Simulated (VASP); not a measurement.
The input files of a VASP run:

**INCAR**
```
SYSTEM = Cu
PREC = Accurate
ENCUT = 180
EDIFF = 1E-6
NELM = 100
ALGO = Normal
LREAL = .FALSE.
LASPH = .TRUE.
ISMEAR = 1
SIGMA = 0.1
GGA = PE
LMAXMIX = 4
LWAVE = .FALSE.
LCHARG = .FALSE.
ISIF = 3
IBRION = 2
NSW = 40
EDIFFG = -0.01
```

KPOINTS:
```
Automatic mesh
0
Gamma
13 13 13
0 0 0
```

**POSCAR**
```
Cu
1
    0.0000000000     1.8050000000     1.8050000000
    1.8050000000     0.0000000000     1.8050000000
    1.8050000000     1.8050000000     0.0000000000
Cu
1
Direct
  0.0000000000   0.0000000000   0.0000000000
```

POTCAR, in this order: Cu (PBE.64 set). Program: vasp_std.

Question: What happens when VASP runs on this input?

Answer: There is a fault: ENCUT is too low for a cell relaxation, so a huge false (Pulay) stress drives the first cell step, and the run breaks right after it. VASP stops with an error: Orbital orthonormalization failed in the inversion of matrix LAPACK: Routine ZPOTRF failed! kpoint: 1 spin: 1 Possible solutions for this issue are: - Please check whether the atoms are too close to each other. - Decreasing POTIM might help during relaxations or MDs. - Deleting CHGCAR or WAVECAR if incompatible with the structure. - Try calculating without symmetrizing (ISYM = 0 or ISYM = -1). ----> I REFUSE TO CONTINUE WITH THIS SICK JOB ... BYE!!! <----

### standard output
```
 POSCAR found type information on POSCAR Cu
 POSCAR found :  1 types and       1 ions
 Reading from existing POTCAR
 Reading from existing POTCAR
 LDA part: xc-table for (Slater+PW92), standard interpolation
 POSCAR, INCAR and KPOINTS ok, starting setup
 WAVECAR not read
 entering main loop
       N       E                     dE             d eps       ncg     rms          rms(c)
DAV:   1     0.179014019862E+02    0.17901E+02   -0.34784E+03  1576   0.654E+02
DAV:   2    -0.964488168859E+00   -0.18866E+02   -0.17933E+02  1552   0.115E+02
DAV:   3    -0.104158914116E+01   -0.77101E-01   -0.77060E-01  1771   0.861E+00
DAV:   4    -0.104168099392E+01   -0.91853E-04   -0.91852E-04  1676   0.295E-01
DAV:   5    -0.104168121326E+01   -0.21934E-06   -0.21955E-06  1633   0.134E-02    0.124E+01
DAV:   6     0.799368679600E+00    0.18410E+01   -0.42570E+01  1560   0.821E+01    0.529E+00
DAV:   7     0.142733660248E+01    0.62797E+00   -0.35593E+00  1580   0.244E+01    0.735E-01
DAV:   8     0.140430104512E+01   -0.23036E-01   -0.32854E-01  1579   0.740E+00    0.100E+00
DAV:   9     0.142518929560E+01    0.20888E-01   -0.16131E-01  1572   0.513E+00    0.574E-02
DAV:  10     0.142491075146E+01   -0.27854E-03   -0.13699E-04  1620   0.152E-01    0.121E-02
DAV:  11     0.142487951088E+01   -0.31241E-04   -0.36765E-06  1662   0.204E-02    0.624E-03
DAV:  12     0.142487493377E+01   -0.45771E-05   -0.53599E-06  1101   0.288E-02    0.604E-04
DAV:  13     0.142487499508E+01    0.61309E-07   -0.13508E-08   796   0.132E-03
   1 F= 0.14248750E+01 E0= 0.14248143E+01  d E =0.142487E+01
 curvature:   0.00 expect dE= 0.000E+00 dE for cont linesearch  0.000E+00
 trial: gam= 0.00000 g(F)=  0.195E-61 g(S)=  0.335E+03 ort = 0.000E+00 (trialstep = 0.100E+01)
 search vector abs. value=  0.335E+03
 bond charge predicted

 -----------------------------------------------------------------------------
|                                                                             |
|     EEEEEEE  RRRRRR   RRRRRR   OOOOOOO  RRRRRR      ###     ###     ###     |
|     E        R     R  R     R  O     O  R     R     ###     ###     ###     |
|     E        R     R  R     R  O     O  R     R     ###     ###     ###     |
|     EEEEE    RRRRRR   RRRRRR   O     O  RRRRRR       #       #       #      |
|     E        R   R    R   R    O     O  R   R                               |
|     E        R    R   R    R   O     O  R    R      ###     ###     ###     |
|     EEEEEEE  R     R  R     R  OOOOOOO  R     R     ###     ###     ###     |
|                                                                             |
|     Orbital orthonormalization failed in the inversion of matrix            |
|     LAPACK: Routine ZPOTRF failed! kpoint: 1 spin: 1                        |
|                                                                             |
|     Possible solutions for this issue are:                                  |
|     - Please check whether the atoms are too close to each other.           |
|     - Decreasing POTIM might help during relaxations or MDs.                |
|     - Deleting CHGCAR or WAVECAR if incompatible with the structure.        |
|     - Try calculating without symmetrizing (ISYM = 0 or ISYM = -1).         |
|                                                                             |
|       ---->  I REFUSE TO CONTINUE WITH THIS SICK JOB ... BYE!!! <----       |
|                                                                             |
 -----------------------------------------------------------------------------
```

To mend it, set ENCUT = 400.

The mended run (PBE GGA, plane waves, VASP's PBE PAW potentials (set 64)) converges, and its OSZICAR ends with
```
   3 F= -.37283577E+01 E0= -.37283537E+01  d E =-.107081E-02
```

The compound is Cu in the fcc structure. The mended run relaxed the cell, from a = 3.61 Å to 3.627 Å.
